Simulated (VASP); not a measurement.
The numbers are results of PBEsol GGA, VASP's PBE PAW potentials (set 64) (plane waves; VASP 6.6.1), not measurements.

Input for VASP

**KPOINTS**
```
k-points along high-symmetry lines
15
Line-mode
Reciprocal
  0.000000   0.000000   0.000000 ! GAMMA
  0.000000   0.500000   0.000000 ! X

  0.000000   0.500000   0.000000 ! X
  0.500000   0.500000   0.000000 ! M

  0.500000   0.500000   0.000000 ! M
  0.000000   0.000000   0.000000 ! GAMMA

  0.000000   0.000000   0.000000 ! GAMMA
  0.500000   0.500000   0.500000 ! R

  0.500000   0.500000   0.500000 ! R
  0.000000   0.500000   0.000000 ! X

  0.500000   0.500000   0.500000 ! R
  0.500000   0.500000   0.000000 ! M
```

### POSCAR
```
CoGe
1
    2.8797106620     0.0000000000     0.0000000000
    0.0000000000     2.8797106620     0.0000000000
    0.0000000000    -0.0000000000     2.8797106620
Co Ge
1 1
Direct
  0.0000000000   0.0000000000   0.0000000000
  0.5000000000   0.5000000000   0.5000000000
```

### INCAR
```
ALGO  =  Normal
EDIFF  =  1E-7
ENCUT  =  400
GGA  =  PS
ICHARG  =  11
ISMEAR  =  0
ISPIN  =  2
LASPH  =  .TRUE.
LCHARG  =  .FALSE.
LMAXMIX  =  4
LORBIT  =  11
LREAL  =  .FALSE.
LWAVE  =  .FALSE.
MAGMOM  =  0.7 0.0
NELM  =  100
PREC  =  Accurate
SIGMA  =  0.05
SYSTEM  =  CoGe
```

POTCAR, in this order: Co Ge_d (PBE.64 set). Program: vasp_std. Read from the step before: CHGCAR.

The run wrote:

### OUTCAR
```
 ion  position               nearest neighbor table
   1  0.000  0.000  0.000-   2 2.49   2 2.49   2 2.49   2 2.49   2 2.49   2 2.49   2 2.49   2 2.49
  LATTYP: Found a simple cubic cell.
 ALAT       =     2.8797106620
 Subroutine PRICEL returns:
 Original cell was already a primitive cell.
 Subroutine GETGRP returns: Found 48 space group operations
The static configuration has the point symmetry O_h .
The dynamic configuration has the point symmetry O_h .
The overall configuration has the point symmetry O_h .
 Subroutine INISYM returns: Found 48 space group operations
   k-points           NKPTS =     90   k-points in BZ     NKDIM =     90   number of bands    NBANDS=     15
   number of dos      NEDOS =    301   number of ions     NIONS =      2
   total plane-waves  NPLWV =   8000
   dimension x,y,z NGX =    20 NGY =   20 NGZ =   20
   dimension x,y,z NGXF=    40 NGYF=   40 NGZF=   40
   ions per type =               1   1
   PREC   = accura    normal or accurate (medium, high low for compatibility)
   ISTART =      0    job   : 0-new  1-cont  2-samecut
   ICHARG =     11    charge: 1-file 2-atom 10-const
   ISPIN  =      2    spin polarized calculation?
   LNONCOLLINEAR =      F non collinear calculations
   LSORBIT =      F    spin-orbit coupling
   INIWAV =      1    electr: 0-lowe 1-rand  2-diag
   ENCUT  =  400.0 eV  29.40 Ry    5.42 a.u.   4.70  4.70  4.70*2*pi/ulx,y,z
   NELM   =    100;   NELMIN=  2; NELMDL= -5     # of ELM steps
   EDIFF  = 0.1E-06   stopping-criterion for ELM
   LREAL  =      F    real-space projection
   NLSPLINE    = F    spline interpolate recip. space projectors
   LMAXMIX     =    4 max onsite mixed and CHGCAR
   VOSKOWN=      0    Vosko Wilk Nusair interpolation
   EDIFFG = 0.1E-05   stopping-criterion for IOM
   NSW    =      0    number of steps for IOM
   NBLOCK =      1;   KBLOCK =      1    inner block; outer block
   IBRION =     -1    ionic relax: 0-MD 1-quasi-New 2-CG
   NFREE  =      0    steps in history (QN), initial steepest desc. (CG)
   ISIF   =      2    stress and relaxation
   ISYM   =      2    0-nonsym 1-usesym 2-fastsym
   TEIN   =    0.0    initial temperature
   TEBEG  =    0.0;   TEEND  =   0.0 temperature during run
   SMASS  =  -3.00    Nose mass-parameter (am)
   PSTRESS=    0.0 pullay stress
   NELECT =      23.0000    total number of electrons
   EFERMI =   0.00;   METHOD = LEGACY
   ISMEAR =     0;   SIGMA  =   0.05  broadening in eV -4-tet -1-fermi 0-gaus
   IALGO  =     38    algorithm
   LDIAG  =      T    sub-space diagonalisation (order eigenvalues)
   IMIX   =      4    mixing-type and parameters
     AMIX     =   0.40;   BMIX     =  1.00
     AMIX_MAG =   1.60;   BMIX_MAG =  1.00
     AMIN     =   0.10
   GGA     = PS    functional components
   VOSKOWN =     0    Vosko Wilk Nusair interpolation
   LHFCALC =     F    Hartree Fock is set to
   LHFONE  =     F    Hartree Fock one center treatment
   AEXX    =    0.0000 exact exchange contribution
   IVDW    =     0    specifies the selected vdW correction
   LEPSILON=     F    determine dielectric tensor
   LRPA    =     F    only Hartree local field effects (RPA)
  energy-cutoff  :      400.00
  volume of cell :       23.88
      direct lattice vectors                 reciprocal lattice vectors
     2.879710662  0.000000000  0.000000000     0.347257109  0.000000000  0.000000000
     0.000000000  2.879710662  0.000000000     0.000000000  0.347257109  0.000000000
     0.000000000  0.000000000  2.879710662     0.000000000  0.000000000  0.347257109
 k-point     1 :   0.0000 0.0000 0.0000  plane waves:     461
 k-point     2 :   0.0000 0.0357 0.0000  plane waves:     449
 k-point     3 :   0.0000 0.0714 0.0000  plane waves:     449
 k-point     4 :   0.0000 0.1071 0.0000  plane waves:     449
 k-point     5 :   0.0000 0.1429 0.0000  plane waves:     441
 k-point     6 :   0.0000 0.1786 0.0000  plane waves:     441
 k-point     7 :   0.0000 0.2143 0.0000  plane waves:     441
 k-point     8 :   0.0000 0.2500 0.0000  plane waves:     429
 k-point     9 :   0.0000 0.2857 0.0000  plane waves:     433
 k-point    10 :   0.0000 0.3214 0.0000  plane waves:     434
...
```

File OSZICAR:
```
       N       E                     dE             d eps       ncg     rms          rms(c)
DAV:   1     0.105442565248E+03    0.10544E+03   -0.96873E+03  5735   0.334E+03
DAV:   2    -0.254943979621E+01   -0.10799E+03   -0.10590E+03  5505   0.422E+02
DAV:   3    -0.115517148565E+02   -0.90023E+01   -0.89373E+01  6541   0.111E+02
DAV:   4    -0.117193861481E+02   -0.16767E+00   -0.16749E+00  6479   0.151E+01
DAV:   5    -0.117255244086E+02   -0.61383E-02   -0.61382E-02  7425   0.250E+00
DAV:   6    -0.117257341185E+02   -0.20971E-03   -0.20971E-03  7188   0.328E-01
DAV:   7    -0.117257352090E+02   -0.10905E-05   -0.10901E-05  7551   0.290E-02
DAV:   8    -0.117257352200E+02   -0.10964E-07   -0.11017E-07  5581   0.281E-03
   1 F= -.11725735E+02 E0= -.11724727E+02  d E =-.201583E-02  mag=     0.7278
```

OUTCAR:
```



 magnetization (x)

# of ion       s       p       d       tot
------------------------------------------
    1        0.001  -0.002   0.399   0.399
    2        0.000  -0.010  -0.010  -0.020
--------------------------------------------------
tot          0.001  -0.012   0.389   0.379
```
(Selected blocks of OUTCAR.)

OUTCAR:
```
 val. band max:       11.0591424059   @ k =   0.2857   0.5000   0.0000

 cond. band min:      11.0628560590   @ k =   0.5000   0.5000   0.3214



 spin component 1

 k-point     1 :       0.0000    0.0000    0.0000
  band No.  band energies     occupation
      1     -14.0532      1.00000
      2     -14.0532      1.00000
      3     -13.9145      1.00000
      4     -13.9145      1.00000
      5     -13.9145      1.00000
      6      -3.2833      1.00000
      7       7.4486      1.00000
      8       7.4486      1.00000
      9       9.5475      1.00000
     10       9.5475      1.00000
     11       9.5475      1.00000
     12      13.7770      0.00000
     13      13.7770      0.00000
     14      13.7770      0.00000
     15      20.1759      0.00000

 k-point     2 :       0.0000    0.0357    0.0000
  band No.  band energies     occupation
      1     -14.0530      1.00000
      2     -14.0515      1.00000
      3     -13.9147      1.00000
      4     -13.9147      1.00000
      5     -13.9142      1.00000
      6      -3.2601      1.00000
      7       7.4391      1.00000
      8       7.4531      1.00000
      9       9.5258      1.00000
     10       9.5258      1.00000
     11       9.5483      1.00000
     12      13.5888      0.00000
     13      13.8229      0.00000
     14      13.8229      0.00000
     15      20.1777      0.00000

 k-point     3 :       0.0000    0.0714    0.0000
  band No.  band energies     occupation
      1     -14.0525      1.00000
      2     -14.0467      1.00000
      3     -13.9162      1.00000
      4     -13.9162      1.00000
      5     -13.9139      1.00000
      6      -3.1906      1.00000
      7       7.4065      1.00000
      8       7.4662      1.00000
      9       9.4633      1.00000
     10       9.4633      1.00000
     11       9.5500      1.00000
     12      13.1024      0.00000
     13      13.9573      0.00000
     14      13.9573      0.00000
...
```

The density is held fixed in this step, so its total energy and stress have no physical meaning. The occupations and site moments are summed over the k-points of the band path alone, not over a full mesh, so they aren't the crystal's own. CoGe is a metal here: the printed valence and conduction band edges don't mark a gap.

The structure was generated: CoGe was put into the CsCl type (Pm-3m), which need not be its known phase. It was relaxed first.
